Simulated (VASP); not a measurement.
These are PBE GGA with spin-orbit coupling, VASP's PBE PAW potentials (set 64) (plane waves; VASP) values and carry that method's errors.

VASP input:

INCAR:
```
ISIF = 2
MAGMOM = 2*0 3.6 2*0 3.6 2*0 0.0 2*0 0.0
PREC = Accurate
LWAVE = F
GGA_COMPAT = F
LORBIT = 10
ISMEAR = 1
LSORBIT = T
ENCUT = 400   # plane-wave cut-off (eV)
SIGMA = 0.1   # width (eV)
ALGO = Normal   # blocked Davidson
LASPH = T
LCHARG = F
LMAXMIX = 4
SYSTEM = MnSb
GGA = PE   # PBE
NELM = 100
LREAL = F   # projection in real space or not
EDIFF = 1E-6
```

**KPOINTS**
```
Automatic mesh
0
Gamma
8 8 5
0 0 0
```

POSCAR:
```
MnSb
1
    2.0650000000    -3.5766850000     0.0000000000
    2.0650000000     3.5766850000     0.0000000000
    0.0000000000     0.0000000000     5.7900000000
Mn Sb
2 2
Direct
  0.0000000000   0.0000000000   0.5000000000
  0.0000000000   0.0000000000   0.0000000000
  0.3333330000   0.6666670000   0.2500000000
  0.6666670000   0.3333330000   0.7500000000
```

POTCAR, in this order: Mn_pv Sb (PBE.64 set). Program: vasp_ncl.

Question: Estimate the energy per atom (σ→0), pressure, band gap (on the k-mesh).

Answer: 
```json
{
  "energy per atom (σ→0)": "-6.617 eV/atom",
  "band gap (on the k-mesh)": "none (metal, semimetal or under 0.01 eV)",
  "pressure": "-3.04 GPa"
}
```

File OSZICAR:
```
...
DAV:  43    -0.264669195173E+02    0.64193E-05   -0.14923E-04  3480   0.803E-02    0.414E-03
DAV:  44    -0.264669191828E+02    0.33455E-06   -0.88131E-05  3508   0.653E-02    0.379E-03
DAV:  45    -0.264669198147E+02   -0.63196E-06   -0.59490E-05  3492   0.536E-02    0.437E-03
DAV:  46    -0.264669198900E+02   -0.75262E-07   -0.43755E-05  3520   0.436E-02    0.409E-03
DAV:  47    -0.264669165993E+02    0.32907E-05   -0.36006E-05  3540   0.387E-02    0.305E-03
DAV:  48    -0.264669144489E+02    0.21505E-05   -0.17411E-05  3524   0.298E-02    0.172E-03
DAV:  49    -0.264669140570E+02    0.39181E-06   -0.77911E-06  3580   0.199E-02
   1 F= -.26466914E+02 E0= -.26466703E+02  d E =-.633565E-03  mag=    -0.0000     0.0000     6.7222
```

The compound is MnSb in the NiAs type structure. The cell was not relaxed at this level. The run is one of a series of settings (GGA_COMPAT = .FALSE., ISPIN removed, LSORBIT = .TRUE., MAGMOM = 0 0 3.6 0 0 3.6 0 0 0.0 0 0 0.0, program vasp_ncl against the base run), some of them coarse on purpose.
